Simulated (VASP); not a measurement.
# AgPt3 (Pm-3m) in VASP: notebook

AgPt3 is run at these levels: PBEsol; tasks: relaxation of cell and atoms.

Everything below comes from runs of VASP 6.6.1. Logs are shortened: lines on timing, memory, paths and dates and some standing lists are left out, and cuts for length are marked.

## (1) The cell of the first run

Symmetry: Pm-3m, No. 221, cubic system. Conventional cell: a = 3.900 Å, b = 3.900 Å, c = 3.900 Å, α = 90.00°, β = 90.00°, γ = 90.00°. Ag (site symmetry m-3m) has 12 Pt at 2.76 Å within 3.6 Å. Within 3.6 Å of Pt (site symmetry 4/mmm) lie 4 Ag at 2.76 Å and 8 Pt at 2.76 Å.

## (2) Relaxation of cell and atoms, PBEsol

File INCAR:

```
SYSTEM = AgPt3
  ALGO = Normal
  EDIFF = 1E-7
  EDIFFG = -0.03
  ENCUT = 500
  GGA = PS
  GGA_COMPAT = .FALSE.
  IBRION = 2
  ISIF = 3
  ISMEAR = 0
  LASPH = .TRUE.
  LCHARG = .FALSE.
  LREAL = .FALSE.
  LWAVE = .FALSE.
  NELM = 120
  NELMIN = 4
  NSW = 80
  PREC = Accurate
  SIGMA = 0.05
```

File KPOINTS:

```
k-points
0
G
  5 5 5
  0 0 0
```

File POSCAR:

```
AgPt3
1.0
    3.9000000000      0.0000000000      0.0000000000
    0.0000000000      3.9000000000      0.0000000000
    0.0000000000      0.0000000000      3.9000000000
Ag Pt
1 3
Direct
    0.0000000000      0.0000000000      0.0000000000
    0.0000000000      0.5000000000      0.5000000000
    0.5000000000      0.0000000000      0.5000000000
    0.5000000000      0.5000000000      0.0000000000
```

Potentials or basis: VASP PAW PBE potentials, release 64 (Ag, Pt).

Command:

```sh
$ cat potpaw_PBE.64/Ag/POTCAR potpaw_PBE.64/Pt/POTCAR > POTCAR
$ mpirun -np 1 vasp_std > vasp.out
```

OUTCAR:

```text
SYSTEM = AgPt3
   EDIFF = 1E-7
   EDIFFG = -0.03
   ENCUT = 500
   GGA = PS
   IBRION = 2
   ISIF = 3
   ISMEAR = 0
   LASPH = .TRUE.
   LREAL = .FALSE.
   NELM = 120
   NELMIN = 4
   NSW = 80
   PREC = Accurate

 ion  position               nearest neighbor table
   1  0.000  0.000  0.000-   2 2.76   3 2.76   4 2.76   2 2.76   3 2.76   2 2.76   4 2.76   2 2.76
                             3 2.76   4 2.76   3 2.76   4 2.76
   2  0.000  0.500  0.500-   1 2.76   3 2.76   4 2.76   1 2.76   4 2.76   1 2.76   3 2.76   1 2.76
                             3 2.76   4 2.76   4 2.76   3 2.76
   3  0.500  0.000  0.500-   1 2.76   2 2.76   4 2.76   1 2.76   4 2.76   2 2.76   4 2.76   4 2.76
                             1 2.76   2 2.76   1 2.76   2 2.76
   4  0.500  0.500  0.000-   1 2.76   2 2.76   3 2.76   2 2.76   3 2.76   1 2.76   3 2.76   3 2.76
                             1 2.76   2 2.76   2 2.76   1 2.76

  LATTYP: Found a simple cubic cell.
 ALAT       =     3.9000000000

  Lattice vectors:

 A1 = (   3.9000000000,   0.0000000000,   0.0000000000)
 A2 = (   0.0000000000,   3.9000000000,   0.0000000000)
 A3 = (   0.0000000000,   0.0000000000,   3.9000000000)

Analysis of symmetry for initial positions (statically):
=====================================================================
 Subroutine PRICEL returns:
 Original cell was already a primitive cell.

 Routine SETGRP: Setting up the symmetry group for a
 simple cubic supercell.

 Subroutine GETGRP returns: Found 48 space group operations
 (whereof 48 operations were pure point group operations)
 out of a pool of 48 trial point group operations.

The static configuration has the point symmetry O_h .

Analysis of symmetry for dynamics (positions and initial velocities):
=====================================================================
 Subroutine PRICEL returns:
 Original cell was already a primitive cell.

 Routine SETGRP: Setting up the symmetry group for a
 simple cubic supercell.

 Subroutine GETGRP returns: Found 48 space group operations
 (whereof 48 operations were pure point group operations)
 out of a pool of 48 trial point group operations.

The dynamic configuration has the point symmetry O_h .

 Subroutine INISYM returns: Found 48 space group operations
 (whereof 48 operations are pure point group operations),
 and found     1 'primitive' translations

----------------------------------------------------------------------------------------

                                     Primitive cell

  volume of cell :      59.3190

  direct lattice vectors                    reciprocal lattice vectors
     3.900000000  0.000000000  0.000000000     0.256410256  0.000000000  0.000000000
     0.000000000  3.900000000  0.000000000     0.000000000  0.256410256  0.000000000
     0.000000000  0.000000000  3.900000000     0.000000000  0.000000000  0.256410256

  length of vectors
     3.900000000  3.900000000  3.900000000     0.256410256  0.256410256  0.256410256

  position of ions in fractional coordinates (direct lattice)
     0.000000000  0.000000000  0.000000000
     0.000000000  0.500000000  0.500000000
     0.500000000  0.000000000  0.500000000
     0.500000000  0.500000000  0.000000000

  ion indices of the primitive-cell ions
   primitive index   ion index
                 1           1
                 2           2
                 3           3
                 4           4

----------------------------------------------------------------------------------------

 KPOINTS: k-points

Automatic generation of k-mesh.
 Grid dimensions read from file:
 generate k-points for:    5    5    5

 Generating k-lattice:

  Cartesian coordinates                     Fractional coordinates (reciprocal lattice)
     0.051282051  0.000000000  0.000000000     0.200000000  0.000000000  0.000000000
     0.000000000  0.051282051  0.000000000     0.000000000  0.200000000  0.000000000
     0.000000000  0.000000000  0.051282051     0.000000000  0.000000000  0.200000000

  Length of vectors
     0.051282051  0.051282051  0.051282051

  Shift w.r.t. Gamma in fractional coordinates (k-lattice)
     0.000000000  0.000000000  0.000000000

 Subroutine IBZKPT returns following result:
 ===========================================

 Found     10 irreducible k-points:

 Following reciprocal coordinates:
            Coordinates               Weight
  0.000000  0.000000  0.000000      1.000000
  0.200000  0.000000  0.000000      6.000000
  0.400000  0.000000  0.000000      6.000000
  0.200000  0.200000  0.000000     12.000000
  0.400000  0.200000  0.000000     24.000000
  0.400000  0.400000  0.000000     12.000000
  0.200000  0.200000  0.200000      8.000000
  0.400000  0.200000  0.200000     24.000000
  0.400000  0.400000  0.200000     24.000000
  0.400000  0.400000  0.400000      8.000000
   k-points           NKPTS =     10   k-points in BZ     NKDIM =     10   number of bands    NBANDS=     24
   number of dos      NEDOS =    301   number of ions     NIONS =      4
   total plane-waves  NPLWV =  21952
   dimension x,y,z NGX =    28 NGY =   28 NGZ =   28
   dimension x,y,z NGXF=    56 NGYF=   56 NGZF=   56
   ions per type =               1   3
   NGX,Y,Z   is equivalent  to a cutoff of  11.94, 11.94, 11.94 a.u.
   NGXF,Y,Z  is equivalent  to a cutoff of  23.87, 23.87, 23.87 a.u.
 SYSTEM =  AgPt3
   PREC   = accura    normal or accurate (medium, high low for compatibility)
   ISTART =      0    job   : 0-new  1-cont  2-samecut
   ICHARG =      2    charge: 1-file 2-atom 10-const
   ISPIN  =      1    spin polarized calculation?
   LNONCOLLINEAR =      F non collinear calculations
   LSORBIT =      F    spin-orbit coupling
   LASPH  =      T    aspherical Exc in radial PAW
   ENCUT  =  500.0 eV  36.75 Ry    6.06 a.u.   7.11  7.11  7.11*2*pi/ulx,y,z
   NELM   =    120;   NELMIN=  4; NELMDL= -5     # of ELM steps
   EDIFF  = 0.1E-06   stopping-criterion for ELM
   LREAL  =      F    real-space projection
   EDIFFG = -.3E-01   stopping-criterion for IOM
   NSW    =     80    number of steps for IOM
   IBRION =      2    ionic relax: 0-MD 1-quasi-New 2-CG
   NFREE  =      1    steps in history (QN), initial steepest desc. (CG)
   ISIF   =      3    stress and relaxation
   ISYM   =      2    0-nonsym 1-usesym 2-fastsym
   POTIM  = 0.5000    time-step for ionic-motion
   TEBEG  =    0.0;   TEEND  =   0.0 temperature during run
   PSTRESS=    0.0 pullay stress
   NELECT =      41.0000    total number of electrons
   NUPDOWN=      -1.0000    fix difference up-down
   EMIN   =  10.00;   EMAX   =-10.00  energy-range for DOS
   EFERMI =   0.00;   METHOD = LEGACY
   ISMEAR =     0;   SIGMA  =   0.05  broadening in eV -4-tet -1-fermi 0-gaus
   EFERMI_NEDOS =   21; number of points for ismear=-14 and -15
   IALGO  =     38    algorithm
   IMIX   =      4    mixing-type and parameters
     AMIX     =   0.40;   BMIX     =  1.00
     AMIX_MAG =   1.60;   BMIX_MAG =  1.00
  volume/ion in A,a.u.               =      14.83       100.08
  Fermi-wavevector in a.u.,A,eV,Ry     =   1.447454  2.735292 28.505890  2.095124
  Thomas-Fermi vector in A             =   2.565407
   LORBIT       =      0    0 simple, 1 ext, 2 COOP (PROOUT), +10 PAW based schemes
   GGA     = PS    functional components
   LHFCALC =     F    Hartree Fock is set to
   AEXX    =    0.0000 exact exchange contribution
   IVDW    =     0    specifies the selected vdW correction
   LEPSILON=     F    determine dielectric tensor
   LRPA    =     F    only Hartree local field effects (RPA)
 conjugate gradient relaxation of ions
 non-spin polarized calculation
 Gauss-broadening in eV      SIGMA  =   0.05
  energy-cutoff  :      500.00
  volume of cell :       59.32
 maximum number of plane-waves:      1516
   NGX = 15   NGY = 15   NGZ = 15

--------------------------------------- Ionic step        1  -------------------------------------------

 number of electron      41.0000022 magnetization

 Free energy of the ion-electron system (eV)
  ---------------------------------------------------
  ext. energy  EPLUGINS =         0.00000000
  ---------------------------------------------------
  free energy    TOTEN  =       -23.92920301 eV

  energy without entropy =      -23.91772229  energy(sigma->0) =      -23.92346265

------------------------ aborting loop because EDIFF is reached ----------------------------------------

  FORCE on cell =-STRESS in cart. coord.  units (eV):
  Direction    XX          YY          ZZ          XY          YZ          ZX
  --------------------------------------------------------------------------------------
  -------------------------------------------------------------------------------------
  Total        3.0415889      3.0415889      3.0415889     -0.0000000     -0.0000000     -0.0000000
  in kB       82.1518356     82.1518356     82.1518356     -0.0000000     -0.0000000     -0.0000000
  external PRESSURE =      82.1518356 kB  Pullay stress =       0.0000000 kB
[... 23 lines left out ...]
  energy  without entropy=      -23.9177222943  energy(sigma->0) =      -23.92346265

--------------------------------------- Ionic step        2  -------------------------------------------

 number of electron      40.9999973 magnetization

 E-fermi :   8.9538     XC(G=0): -12.9646

 val. band max:        8.9395300237   @ k =   0.4000   0.2000   0.0000
 cond. band min:       8.9687933801   @ k =   0.4000   0.2000   0.0000
 fundamental gap:      0.0292633564
 Fermi energy:         8.9538388001

 k-point     1 :       0.0000    0.0000    0.0000
  band No.  band energies     occupation
      1       0.1918      2.00000
      2       2.9334      2.00000
      3       2.9334      2.00000
      4       3.1179      2.00000
      5       3.3107      2.00000
      6       3.3107      2.00000
[... 294 lines left out ...]
  energy  without entropy=      -23.7294186353  energy(sigma->0) =      -23.73472294

--------------------------------------- Ionic step        3  -------------------------------------------

 number of electron      41.0000013 magnetization

 Free energy of the ion-electron system (eV)
  ---------------------------------------------------
  ext. energy  EPLUGINS =         0.00000000
  ---------------------------------------------------
  free energy    TOTEN  =       -23.97631703 eV

  energy without entropy =      -23.96409432  energy(sigma->0) =      -23.97020568

 E-fermi :  10.2370     XC(G=0): -13.4121

 val. band max:       10.2296991023   @ k =   0.4000   0.2000   0.0000
 cond. band min:      10.2589169862   @ k =   0.4000   0.2000   0.0000
 fundamental gap:      0.0292178839
 Fermi energy:        10.2370262421

 k-point     1 :       0.0000    0.0000    0.0000
  band No.  band energies     occupation
      1       0.7383      2.00000
      2       3.5280      2.00000
      3       3.5280      2.00000
      4       3.6730      2.00000
      5       3.9350      2.00000
      6       3.9350      2.00000
[... 290 lines left out ...]
  FREE ENERGIE OF THE ION-ELECTRON SYSTEM (eV)
  ---------------------------------------------------
  free  energy   TOTEN  =       -23.9763170347 eV

  energy  without entropy=      -23.9640943169  energy(sigma->0) =      -23.97020568

 reached required accuracy - stopping structural energy minimisation
```

Wall time 44 s (1 thread of Intel Xeon 8259CL, shared host); peak memory 0.17 GiB.

What came out:

```
Free energy                           : -23.9763 eV
Relaxed volume                        : 15.33 Å³/atom
Relaxed cell                          : a = 3.943 Å, b = 3.943 Å, c = 3.943 Å, α = 90.00°, β = 90.00°, γ = 90.00°
Space group after relaxing (to 0.1 Å) : Pm-3m (No. 221)
Energy gained by relaxing             : 11.8 meV/atom
Ionic steps                           : 3
Pressure after relaxing               : -0.3 GPa
Band gap on the k mesh                : zero (an odd number of electrons rules out a gap without spin polarisation)
```

Step by step:
| step | energy change (eV) | largest force (eV/Å) | pressure (GPa) | volume (Å³) |
| --- | --- | --- | --- | --- |
| 1 | 0.0000 | 0.0000 | 8.22 | 59.32 |
| 2 | 0.1892 | 0.0000 | -14.48 | 66.09 |
| 3 | -0.0471 | 0.0000 | -0.28 | 61.31 |

Final structure:
```xyz
4
Lattice="3.9432 0.0000 0.0000 0.0000 3.9432 0.0000 0.0000 0.0000 3.9432" Properties=species:S:1:pos:R:3 pbc="T T T"
Ag    0.0000    0.0000    0.0000
Pt    0.0000    1.9716    1.9716
Pt    1.9716    0.0000    1.9716
Pt    1.9716    1.9716    0.0000
```

Caveat: the PAW data sets were made with another functional, which shifts forces and pressure a little; spin-orbit coupling is left out, which moves the levels of the heavy elements.

## (3) Relaxation of cell and atoms, PBEsol

This run uses another cell than the first one, of 15.33 Å³/atom.

File INCAR:

```
SYSTEM = AgPt3
PREC = Accurate ; ENCUT = 500
EDIFF = 1E-7 ; ISMEAR = 0
SIGMA = 0.05 ; LREAL = .False.
LASPH = .True. ; NELM = 120
ALGO = Normal ; ISIF = 3
LWAVE = .False. ; LCHARG = .False.
GGA = PS ; IBRION = 2
NSW = 80 ; EDIFFG = -0.03
GGA_COMPAT = .False. ; NELMIN = 4
```

File KPOINTS:

```
regular mesh
0
Gamma
  5 5 5
  0 0 0
```

File POSCAR:

```
AgPt3
1.0
    3.9433131884      0.0000000000      0.0000000000
    0.0000000000      3.9433131884      0.0000000000
    0.0000000000      0.0000000000      3.9433131884
Ag Pt
1 3
Direct
    0.0000000000      0.0000000000      0.0000000000
    0.0000000000      0.5000000000      0.5000000000
    0.5000000000      0.0000000000      0.5000000000
    0.5000000000      0.5000000000      0.0000000000
```

Potentials or basis: VASP PAW PBE potentials, release 64 (Ag, Pt).

Command:

```sh
$ cat potpaw_PBE.64/Ag/POTCAR potpaw_PBE.64/Pt/POTCAR > POTCAR
$ mpirun -np 1 vasp_std > vasp.out
```

OUTCAR:

```text
SYSTEM = AgPt3
   PREC = Accurate
   ENCUT = 500
   EDIFF = 1E-7
   ISMEAR = 0
   LREAL = .False.
   LASPH = .True.
   NELM = 120
   ISIF = 3
   GGA = PS
   IBRION = 2
   NSW = 80
   EDIFFG = -0.03
   NELMIN = 4

 ion  position               nearest neighbor table
   1  0.000  0.000  0.000-   2 2.79   3 2.79   4 2.79   2 2.79   3 2.79   2 2.79   4 2.79   2 2.79
                             3 2.79   4 2.79   3 2.79   4 2.79
   2  0.000  0.500  0.500-   1 2.79   3 2.79   4 2.79   1 2.79   4 2.79   1 2.79   3 2.79   1 2.79
                             3 2.79   4 2.79   4 2.79   3 2.79
   3  0.500  0.000  0.500-   1 2.79   2 2.79   4 2.79   1 2.79   4 2.79   2 2.79   4 2.79   4 2.79
                             1 2.79   2 2.79   1 2.79   2 2.79
   4  0.500  0.500  0.000-   1 2.79   2 2.79   3 2.79   2 2.79   3 2.79   1 2.79   3 2.79   3 2.79
                             1 2.79   2 2.79   2 2.79   1 2.79

  LATTYP: Found a simple cubic cell.
 ALAT       =     3.9433131884

  Lattice vectors:

 A1 = (   3.9433131884,   0.0000000000,   0.0000000000)
 A2 = (   0.0000000000,   3.9433131884,   0.0000000000)
 A3 = (   0.0000000000,   0.0000000000,   3.9433131884)

Analysis of symmetry for initial positions (statically):
=====================================================================
 Subroutine PRICEL returns:
 Original cell was already a primitive cell.

 Routine SETGRP: Setting up the symmetry group for a
 simple cubic supercell.
[... 149 lines left out ...]

 number of electron      41.0000017 magnetization

 Free energy of the ion-electron system (eV)
  ---------------------------------------------------
  ext. energy  EPLUGINS =         0.00000000
  ---------------------------------------------------
  free energy    TOTEN  =       -23.97769976 eV

  energy without entropy =      -23.96547390  energy(sigma->0) =      -23.97158683

------------------------ aborting loop because EDIFF is reached ----------------------------------------

  FORCE on cell =-STRESS in cart. coord.  units (eV):
  Direction    XX          YY          ZZ          XY          YZ          ZX
  --------------------------------------------------------------------------------------
  -------------------------------------------------------------------------------------
  Total       -0.1223698     -0.1223698     -0.1223698     -0.0000000     -0.0000000      0.0000000
  in kB       -3.1974292     -3.1974292     -3.1974292     -0.0000000     -0.0000000      0.0000000
  external PRESSURE =      -3.1974292 kB  Pullay stress =       0.0000000 kB
[... 63 lines left out ...]
--------------------------------------- Ionic step        3  -------------------------------------------

 number of electron      41.0000018 magnetization

 Free energy of the ion-electron system (eV)
  ---------------------------------------------------
  ext. energy  EPLUGINS =         0.00000000
  ---------------------------------------------------
  free energy    TOTEN  =       -23.97778890 eV

  energy without entropy =      -23.96560425  energy(sigma->0) =      -23.97169657

 E-fermi :  10.2604     XC(G=0): -13.4200

 val. band max:       10.2532538338   @ k =   0.4000   0.2000   0.0000
 cond. band min:      10.2825335842   @ k =   0.4000   0.2000   0.0000
 fundamental gap:      0.0292797503
 Fermi energy:        10.2604285155

 k-point     1 :       0.0000    0.0000    0.0000
  band No.  band energies     occupation
      1       0.7485      2.00000
      2       3.5388      2.00000
      3       3.5388      2.00000
      4       3.6831      2.00000
      5       3.9463      2.00000
      6       3.9463      2.00000
[... 290 lines left out ...]
  FREE ENERGIE OF THE ION-ELECTRON SYSTEM (eV)
  ---------------------------------------------------
  free  energy   TOTEN  =       -23.9777888995 eV

  energy  without entropy=      -23.9656042458  energy(sigma->0) =      -23.97169657

 reached required accuracy - stopping structural energy minimisation
```

It took 38 s on 1 thread of Intel Xeon 8259CL, shared host; peak memory 0.18 GiB.

Results:

| Quantity | Value |
| --- | --- |
| Free energy | -23.9778 eV |
| Relaxed volume | 15.31 Å³/atom |
| Relaxed cell | a = 3.941 Å, b = 3.941 Å, c = 3.941 Å, α = 90.00°, β = 90.00°, γ = 90.00° |
| Space group after relaxing (to 0.1 Å) | Pm-3m (No. 221) |
| Energy gained by relaxing | 0.0 meV/atom |
| Ionic steps | 3 |
| Pressure after relaxing | 0.0 GPa |
| Band gap on the k mesh | zero (an odd number of electrons rules out a gap without spin polarisation) |

Final structure:
```
CELL_PARAMETERS angstrom
3.94145 0.00000 0.00000
0.00000 3.94145 0.00000
0.00000 0.00000 3.94145
ATOMIC_POSITIONS crystal
Ag 0.00000 0.00000 0.00000
Pt 0.00000 0.50000 0.50000
Pt 0.50000 0.00000 0.50000
Pt 0.50000 0.50000 0.00000
```

Caveat: the PAW data sets were made with another functional, which shifts forces and pressure a little; spin-orbit coupling is left out, which moves the levels of the heavy elements.

[end of part 1 of 2]

The gap in the log of VASP goes by the Fermi energy; the results here count the filled bands.